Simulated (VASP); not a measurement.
Method: modified Becke-Johnson potential (mBJ), VASP's PBE PAW potentials (set 64) (plane waves; VASP).

Input for VASP

**KPOINTS**
```
K-points
0
Gamma
  4 4 4
0 0 0
```

File KPOINTS_OPT:
```
k-points along high-symmetry lines
11
Line-mode
Reciprocal
  0.000000   0.000000   0.000000 ! GAMMA
  0.500000   0.000000   0.500000 ! X

  0.500000   0.000000   0.500000 ! X
  0.625000   0.250000   0.625000 ! U

  0.375000   0.375000   0.750000 ! K
  0.000000   0.000000   0.000000 ! GAMMA

  0.000000   0.000000   0.000000 ! GAMMA
  0.500000   0.500000   0.500000 ! L

  0.500000   0.500000   0.500000 ! L
  0.500000   0.250000   0.750000 ! W

  0.500000   0.250000   0.750000 ! W
  0.500000   0.000000   0.500000 ! X
```

INCAR:
```
ALGO = Normal
EDIFF = 1E-6
ENCUT = 520
ISIF = 0
ISMEAR = 0
LASPH = T
LCHARG = F
LMAXMIX = 4
LMIXTAU = T
LREAL = F
LWAVE = F
METAGGA = MBJ
NELM = 200
PREC = Accurate
SIGMA = 0.05
SYSTEM = Mg2Ge
```

POSCAR:
```
Mg2Ge
4.5340650
  0.0000000000   0.7071067076   0.7071067076
  0.7071067076   0.0000000000   0.7071067076
  0.7071067076   0.7071067076   0.0000000000
Mg Ge
2 1
Cartesian
  0.3535533538   0.3535533538   0.3535533538
  1.0606600615   1.0606600615   1.0606600615
  0.0000000000   0.7071067076   0.7071067076
```

POTCAR, in this order: Mg Ge_d (PBE.64 set). Program: vasp_std. Read from the step before: WAVECAR.

The run wrote:

OSZICAR:
```
       N       E                     dE             d eps       ncg     rms          rms(c)
DAV:   1     0.152568193907E+03    0.15257E+03   -0.21383E+00   238   0.199E+01    0.132E+00
DAV:   2     0.152655115337E+03    0.86921E-01   -0.26376E-01   233   0.641E+00    0.798E-01
DAV:   3     0.152887687793E+03    0.23257E+00   -0.68867E-02   243   0.257E+00    0.309E-01
DAV:   4     0.153067333813E+03    0.17965E+00   -0.36817E-02   208   0.134E+00    0.101E-01
DAV:   5     0.153105039768E+03    0.37706E-01   -0.43575E-02   208   0.155E+00    0.804E-02
DAV:   6     0.153129850501E+03    0.24811E-01   -0.24074E-03   208   0.448E-01    0.706E-02
DAV:   7     0.153152511683E+03    0.22661E-01   -0.18410E-03   208   0.305E-01    0.266E-02
DAV:   8     0.153163695912E+03    0.11184E-01   -0.59572E-04   228   0.226E-01    0.182E-02
DAV:   9     0.153152884374E+03   -0.10812E-01   -0.22721E-04   208   0.134E-01    0.580E-03
DAV:  10     0.153153510038E+03    0.62566E-03   -0.56079E-05   218   0.869E-02    0.296E-03
DAV:  11     0.153153039882E+03   -0.47016E-03   -0.19562E-05   218   0.469E-02    0.130E-03
DAV:  12     0.153152846365E+03   -0.19352E-03   -0.20837E-06   238   0.991E-03    0.487E-04
DAV:  13     0.153152660588E+03   -0.18578E-03   -0.61088E-08   124   0.246E-03    0.311E-04
DAV:  14     0.153152650922E+03   -0.96661E-05   -0.18351E-08   119   0.119E-03    0.250E-04
DAV:  15     0.153152610201E+03   -0.40721E-04   -0.33728E-08   119   0.152E-03    0.109E-04
DAV:  16     0.153152650284E+03    0.40083E-04   -0.13488E-08   109   0.106E-03    0.588E-05
DAV:  17     0.153152629117E+03   -0.21167E-04   -0.12847E-09   119   0.298E-04    0.274E-05
DAV:  18     0.153152637569E+03    0.84521E-05   -0.74594E-10   109   0.376E-04    0.310E-05
DAV:  19     0.153152632441E+03   -0.51280E-05   -0.37053E-10   119   0.152E-04    0.870E-06
DAV:  20     0.153152631475E+03   -0.96602E-06   -0.64634E-11   134   0.983E-05
   1 F= 0.15315263E+03 E0= 0.15315263E+03  d E =-.217993E-14
       N       E                     dE             ncg
       N       E                     dE             ncg
       N       E                     dE             ncg
       N       E                     dE             ncg
       N       E                     dE             ncg
       N       E                     dE             ncg
       N       E                     dE             ncg
       N       E                     dE             ncg
       N       E                     dE             ncg
```

File OUTCAR:
```
------------------------ aborting loop because EDIFF is reached ----------------------------------------
  volume of cell :       65.91
      direct lattice vectors                 reciprocal lattice vectors
     0.000000000  3.206067774  3.206067774    -0.155954283  0.155954283  0.155954283
     3.206067774  0.000000000  3.206067774     0.155954283 -0.155954283  0.155954283
     3.206067774  3.206067774  0.000000000     0.155954283  0.155954283 -0.155954283
  FREE ENERGIE OF THE ION-ELECTRON SYSTEM (eV)
  ---------------------------------------------------
  free  energy   TOTEN  =       153.1526314749 eV

  energy  without entropy=      153.1526314749  energy(sigma->0) =      153.15263147

     CMBJ =    1.0000

     CMBJA=   -0.0120

     CMBJB=    1.0230

     CMBJE=    0.5000

    CMBJ =    1.1099
```
(Selected blocks of OUTCAR.)

**OUTCAR**
```
 val. band max:        3.2073458424   @ k =   0.0000   0.0000   0.0000

 cond. band min:       3.7802839290   @ k =   0.5000   0.5000   0.0000


 Fermi energy:         3.5198462142

 k-point     1 :       0.0000    0.0000    0.0000
  band No.  band energies     occupation
      1     -20.7561      2.00000
      2     -20.7561      2.00000
      3     -20.7559      2.00000
      4     -20.7328      2.00000
      5     -20.7328      2.00000
      6      -6.3345      2.00000
      7       3.2054      2.00000
      8       3.2054      2.00000
      9       3.2073      2.00000
     10       4.7567      0.00000
     11       6.3125      0.00000
     12       6.3125      0.00000
     13       6.3125      0.00000

 k-point     2 :       0.2500    0.0000    0.0000
  band No.  band energies     occupation
      1     -20.7559      2.00000
      2     -20.7556      2.00000
      3     -20.7555      2.00000
      4     -20.7327      2.00000
      5     -20.7327      2.00000
      6      -5.8596      2.00000
      7       0.4086      2.00000
      8       2.7960      2.00000
      9       2.7981      2.00000
     10       5.0044      0.00000
     11       6.7295      0.00000
     12       6.7322      0.00000
     13       8.2893      0.00000

 k-point     3 :       0.5000    0.0000    0.0000
  band No.  band energies     occupation
      1     -20.7558      2.00000
      2     -20.7551      2.00000
      3     -20.7550      2.00000
      4     -20.7326      2.00000
      5     -20.7326      2.00000
      6      -5.1557      2.00000
      7      -1.3820      2.00000
      8       2.5167      2.00000
      9       2.5191      2.00000
     10       4.5991      0.00000
     11       6.2564      0.00000
     12       6.2595      0.00000
     13       8.5049      0.00000

 k-point     4 :       0.2500    0.2500    0.0000
  band No.  band energies     occupation
      1     -20.7565      2.00000
      2     -20.7551      2.00000
      3     -20.7550      2.00000
...
```

mBJ is a potential without an energy functional, so only the levels count.

The compound is Mg2Ge in the antifluorite structure. It was relaxed first. The k-mesh is coarse (spacing up to 0.42 per Å, 2π included), so the numbers may not be converged in it. The cell's shape comes from a PBE relaxation.
